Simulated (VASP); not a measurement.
Wanted: the native input for a VASP 6.6.1 run.

- Task: single point
- Functional: LDA
- Potentials or basis: VASP PAW LDA potentials, release 64 (Ti_sv, Ge_d)
- Cutoff: 520 eV
- k mesh: 12 × 12 × 12
- Occupations: gaussian, width 0.01 eV
- Spin: no spin polarisation
- Dipole correction: no
- Further INCAR settings: ALGO = Fast; EDIFF = 1e-06; NBANDS = 20

The structure of TiGe lies in POSCAR:

```
TiGe
1.0
    0.0000000000      2.8481984387      2.8481984387
    2.8481984387      0.0000000000      2.8481984387
    2.8481984387      2.8481984387      0.0000000000
Ti Ge
1 1
Direct
    0.0000000000      0.0000000000      0.0000000000
    0.2500000000      0.2500000000      0.2500000000
```

The cell comes from a database or a generator and needn't be the stable form of this composition.

One way to write it, as run:

INCAR

```
SYSTEM = TiGe
  PREC = Accurate
  ENCUT = 520
  EDIFF = 1E-6
  ISMEAR = 0
  SIGMA = 0.01
  LREAL = .FALSE.
  LASPH = .TRUE.
  NELM = 100
  ALGO = Fast
  ISIF = 2
  LWAVE = .FALSE.
  LCHARG = .FALSE.
  NBANDS = 20
```

KPOINTS

```
Automatic mesh
0
G
  12 12 12
  0 0 0
```

Potentials or basis: VASP PAW LDA potentials, release 64 (Ti_sv, Ge_d).

Command:

```bash
$ cat potpaw_LDA.64/Ti_sv/POTCAR potpaw_LDA.64/Ge_d/POTCAR > POTCAR
$ mpirun -np 1 vasp_std > vasp.out
```

It gave:

- Pressure: 0.1 GPa
- Band gap on the k mesh: 0.10 eV, direct

It took 120 s on 1 thread of AMD EPYC 9R14 (Zen 4), with other jobs on the host, peak memory 0.16 GiB.
